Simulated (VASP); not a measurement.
**VASP 6.6.1 run: Rb2Te**

INCAR

```
SIGMA = 0.2
ISIF = 2
LWAVE = .FALSE.
IBRION = -1
NELM = 120
ISMEAR = 0
LCHARG = .FALSE.
EDIFF = 1E-7
LASPH = .TRUE.
ENCUT = 520
PREC = Accurate
NBANDS = 19
METAGGA = MBJ
LREAL = .FALSE.
NSW = 0
```

KPOINTS

```
KPOINTS created by Atomic Simulation Environment
0
Gamma
6 6 6
0 0 0
```

POSCAR

```
Te Rb
 1.0000000000000000
     0.0000000000000000    4.3193588922000004    4.3193588922000004
     4.3193588922000004    0.0000000000000000    4.3193588922000004
     4.3193588922000004    4.3193588922000004    0.0000000000000000
 Te  Rb
   1   2
Cartesian
  0.0000000000000000  0.0000000000000000  0.0000000000000000
  2.1596794460999997  2.1596794460999997  2.1596794460999997
  6.4790383383000005  6.4790383383000005  6.4790383383000005
```

The recommended PBE PAW datasets give the neutral cell 24 valence electrons.

Command

```
mpirun -np 1 vasp_std
```

OSZICAR

```
N       E                     dE             d eps       ncg     rms          rms(c)
DAV:   1     0.776938637959E+03    0.77694E+03   -0.97656E+03   608   0.100E+03
DAV:   2     0.639180888701E+03   -0.13776E+03   -0.13451E+03   680   0.210E+02
DAV:   3     0.623692932371E+03   -0.15488E+02   -0.15426E+02  1062   0.654E+01
DAV:   4     0.622729518956E+03   -0.96341E+00   -0.96270E+00   949   0.127E+01
DAV:   5     0.622706123562E+03   -0.23395E-01   -0.23394E-01   901   0.179E+00    0.505E+00
DAV:   6     0.623664295694E+03    0.95817E+00   -0.20832E+01  1047   0.227E+01    0.382E+00
DAV:   7     0.624278590481E+03    0.61429E+00   -0.25856E+00   779   0.101E+01    0.229E+00
DAV:   8     0.625252488753E+03    0.97390E+00   -0.23101E+00   686   0.500E+00    0.195E+00
DAV:   9     0.625169322255E+03   -0.83166E-01   -0.65973E-01   683   0.307E+00    0.242E+00
DAV:  10     0.625336609387E+03    0.16729E+00   -0.45906E-02   784   0.106E+00    0.222E+00
...
DAV:  88     0.626016431315E+03   -0.49687E-05   -0.27231E-11   304   0.342E-05    0.112E-05
DAV:  89     0.626016429897E+03   -0.14182E-05   -0.34296E-11   304   0.190E-05    0.107E-05
DAV:  90     0.626016428401E+03   -0.14959E-05   -0.14403E-11   304   0.759E-06    0.897E-06
DAV:  91     0.626016426132E+03   -0.22686E-05   -0.83933E-12   304   0.100E-05    0.501E-06
DAV:  92     0.626016424590E+03   -0.15424E-05   -0.97732E-12   304   0.101E-05    0.446E-06
DAV:  93     0.626016423277E+03   -0.13125E-05   -0.63164E-12   304   0.618E-06    0.336E-06
DAV:  94     0.626016421573E+03   -0.17046E-05   -0.52806E-13   304   0.410E-06    0.645E-07
DAV:  95     0.626016420530E+03   -0.10426E-05   -0.56548E-12   304   0.486E-06    0.167E-06
DAV:  96     0.626016420562E+03    0.31810E-07   -0.89087E-12   304   0.377E-06
   1 F= 0.62601642E+03 E0= 0.62601642E+03  d E =-.986359E-12
```

Standard output (part)

```
POSCAR found type information on POSCAR TeRb
 POSCAR found :  2 types and       3 ions
 LDA part: xc-table for (None), standard interpolation
 POSCAR, INCAR and KPOINTS ok, starting setup
 WAVECAR not read
 entering main loop
```

It converged. Results: gap between bands v and c on the k mesh 3.66 eV; least direct gap on the k mesh 3.80 eV. Band v is the last that the valence electrons fill when counted band by band, and c is the next.

The MBJ potential has no energy functional, so only its levels carry meaning.

On sound settings PBE gives a gap of 1.86 eV on its mesh and a pressure of -0.1 GPa for the intended cell.

The run took about 8.3 min on one core of a shared host (Intel Xeon Platinum 8488C) and held 0.37 GiB at most.
